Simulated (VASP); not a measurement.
Level of theory: PBE GGA, VASP's PBE PAW potentials (set 64) (plane waves; VASP 6.6.1).

A VASP calculation is set up with these files.

**INCAR**
```
# general
SYSTEM  = CdS
PREC    = Accurate
ENCUT   = 500   # plane-wave cut-off (eV)
LREAL   = .False.   # projection in real space or not
LASPH   = .True.   # aspherical one-centre terms

# electronic loop
EDIFF   = 1E-6   # SCF stop (eV)
NELM    = 100   # most electronic steps
ALGO    = Normal
LMAXMIX = 4   # l cut-off of mixed one-centre charges

# smearing
ISMEAR  = 0   # Gaussian
SIGMA   = 0.05   # width (eV)

# functional
GGA     = PE

# ions
IBRION  = 2   # conjugate gradients
NSW     = 40   # most ionic steps
ISIF    = 3
EDIFFG  = -0.02   # ionic stop
PSTRESS = 100   # kbar

# output
LWAVE   = .False.
LCHARG  = .False.
```

KPOINTS:
```
Automatic
0
G
6 6 4
```

POSCAR:
```
CdS
1.0
  2.0092044707  -3.4800440473   0.0000000000
  2.0092044707   3.4800440473   0.0000000000
  0.0000000000   0.0000000000   6.5315038199
Cd S
2 2
Cartesian
  2.0092044707  -1.1600170025   3.2661824993
  2.0092044707   1.1600170025   0.0004305894
  2.0092044707  -1.1600170025   5.7276982607
  2.0092044707   1.1600170025   2.4619463507
```

POTCAR, in this order: Cd S (PBE.64 set). Program: vasp_std.

Output

**OSZICAR**
```
       N       E                     dE             d eps       ncg     rms          rms(c)
DAV:   1     0.256015532764E+03    0.25602E+03   -0.17825E+04   924   0.148E+03
DAV:   2     0.617454977739E+00   -0.25540E+03   -0.24948E+03  1038   0.366E+02
DAV:   3    -0.128633441589E+02   -0.13481E+02   -0.13442E+02  1116   0.851E+01
DAV:   4    -0.130045612127E+02   -0.14122E+00   -0.14117E+00  1056   0.878E+00
DAV:   5    -0.130070844742E+02   -0.25233E-02   -0.25231E-02  1140   0.114E+00    0.143E+01
DAV:   6    -0.119578755817E+02    0.10492E+01   -0.24647E+00  1230   0.180E+01    0.108E+01
DAV:   7    -0.119465191051E+02    0.11356E-01   -0.11713E+00  1050   0.643E+00    0.382E+00
DAV:   8    -0.119304763702E+02    0.16043E-01   -0.20403E-01  1068   0.496E+00    0.774E-01
DAV:   9    -0.119296170576E+02    0.85931E-03   -0.28588E-02  1080   0.245E+00    0.259E-01
DAV:  10    -0.119294470108E+02    0.17005E-03   -0.24691E-03  1068   0.679E-01    0.117E-01
DAV:  11    -0.119294983340E+02   -0.51323E-04   -0.25912E-04  1074   0.113E-01    0.812E-02
DAV:  12    -0.119295703101E+02   -0.71976E-04   -0.20581E-04  1038   0.948E-02    0.416E-02
DAV:  13    -0.119295805333E+02   -0.10223E-04   -0.81430E-05  1026   0.809E-02    0.281E-02
DAV:  14    -0.119295796074E+02    0.92588E-06   -0.11950E-05  1110   0.193E-02    0.490E-03
DAV:  15    -0.119295797070E+02   -0.99640E-07   -0.40740E-07   624   0.739E-03
   1 F= -.62287053E+01 E0= -.62287053E+01  d E =-.622871E+01
```

OUTCAR:
```
------------------------ aborting loop because EDIFF is reached ----------------------------------------
  FORCE on cell =-STRESS in cart. coord.  units (eV):
  Direction    XX          YY          ZZ          XY          YZ          ZX
  --------------------------------------------------------------------------------------
  Total        5.6742332      5.6742326      5.6833749      0.0000000      0.0000000      0.0000000
  in kB       99.5326821     99.5326718     99.6930385      0.0000000      0.0000000      0.0000000
  external PRESSURE =      -0.4138692 kB  Pullay stress =     100.0000000 kB
  volume of cell :       91.34
      direct lattice vectors                 reciprocal lattice vectors
     2.009204471 -3.480044047  0.000000000     0.248854712 -0.143676342  0.000000000
     2.009204471  3.480044047  0.000000000     0.248854712  0.143676342  0.000000000
     0.000000000  0.000000000  6.531503820     0.000000000  0.000000000  0.153104098
  FREE ENERGIE OF THE ION-ELECTRON SYSTEM (eV)
  ---------------------------------------------------
  free  energy   TOTEN  =       -11.9295797070 eV

  energy  without entropy=      -11.9295797070  energy(sigma->0) =      -11.92957971
  enthalpy is  TOTEN    =        -6.2287052765 eV   P V=        5.7008744305

 reached required accuracy - stopping structural energy minimisation
```
(Selected blocks of OUTCAR.)

**OUTCAR**
```
 val. band max:        2.0664844660   @ k =   0.0000   0.0000   0.0000

 cond. band min:       3.4867860759   @ k =   0.0000   0.0000   0.0000


 Fermi energy:         2.3068289986

 k-point     1 :       0.0000    0.0000    0.0000
  band No.  band energies     occupation
      1     -10.8566      2.00000
      2     -10.3404      2.00000
      3      -5.9843      2.00000
      4      -5.9782      2.00000
      5      -5.9782      2.00000
      6      -5.8741      2.00000
      7      -5.8741      2.00000
      8      -5.4521      2.00000
      9      -5.4521      2.00000
     10      -5.3333      2.00000
     11      -5.3332      2.00000
     12      -4.9190      2.00000
     13      -2.8548      2.00000
     14       1.1797      2.00000
     15       1.1797      2.00000
     16       2.0079      2.00000
     17       2.0665      2.00000
     18       2.0665      2.00000
     19       3.4868      0.00000
     20       4.9571      0.00000
     21       8.5095      0.00000
     22       8.5095      0.00000

 k-point     2 :       0.1667    0.0000    0.0000
  band No.  band energies     occupation
      1     -10.7433      2.00000
      2     -10.2919      2.00000
      3      -5.9485      2.00000
      4      -5.9312      2.00000
      5      -5.9009      2.00000
      6      -5.8169      2.00000
      7      -5.8056      2.00000
      8      -5.4801      2.00000
      9      -5.4501      2.00000
     10      -5.3857      2.00000
     11      -5.3225      2.00000
     12      -4.8388      2.00000
     13      -2.6389      2.00000
     14       0.0910      2.00000
     15       0.8057      2.00000
     16       0.8064      2.00000
     17       1.7714      2.00000
     18       1.8431      2.00000
     19       4.6438      0.00000
     20       5.8749      0.00000
     21       7.7947      0.00000
     22       8.8987      0.00000

 k-point     3 :       0.3333    0.0000    0.0000
  band No.  band energies     occupation
      1     -10.4980      2.00000
...
```

The compound is CdS in the wurtzite structure. It was relaxed first under an external pressure of 10 GPa. Real CdS takes the rocksalt structure at such a pressure; the relaxation stays in wurtzite because it starts there.
